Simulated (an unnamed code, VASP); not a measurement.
HfAs2S2 (an interface model) in VASP and in the unnamed code

```xyz
5
Lattice="3.5870 0.0000 0.0000 -1.7935 3.1064 0.0000 0.0000 0.0000 22.4800" Properties=species:S:1:pos:R:3 pbc="T T T"
S     0.0000    2.0710    7.6537
S     1.7935    1.0355   10.6012
Hf    0.0000    0.0000    9.1245
As    0.0000    2.0710   13.3065
As    0.0000    0.0000   14.6940
```

Alike in both runs: functional revPBE; dispersion D3(BJ); k mesh 12 × 12 × 1; occupations gaussian, width 0.04 eV; no spin polarisation.

The unnamed code relaxed the structure, and its values are those at the end. VASP's run is a single point on that final structure, the one shown.

|  | VASP | unnamed code |
| --- | --- | --- |
| version | VASP 6.6.1 | unnamed code |
| potentials or method | VASP PAW PBE potentials, release 64 (S, Hf_pv, As) | scalar-relativistic, plane waves, PAW |
| plane-wave cutoff (eV) | 520 | 420 |
| valence electrons in the cell | 32 | 68 |

```tsv
	VASP	unnamed code	unnamed code less VASP
gap on the k mesh at the Fermi level (eV)	0.16	0.16	0.000
least direct gap on the mesh (eV)	0.99	0.99	+0.005
rms of the force components (eV/Å)	0.040	0.000	-0.0399
```

The two sets of potentials don't hold the same shells in valence. The unnamed code warned: «structure_snapped_to_symmetry».

Caveats: the PAW data sets were made with another functional, which shifts forces and pressure a little (VASP); spin-orbit coupling is left out, which moves the levels of the heavy elements.

How long it took:

- unnamed code: 41 s of wall time on 2 threads of an Intel Xeon Platinum 8488C (Sapphire Rapids), started by `dft run input.yaml --threads 2 --pin off --max-ram 5120MiB --backend cpu --events-out ev --progress --plain --runs-dir out`.

Each time is that of a single run on a shared host, so it is rough. The unnamed code's time covers its whole relaxation, of 6 steps. The unnamed code was a development build. These times show the scale of the cost.
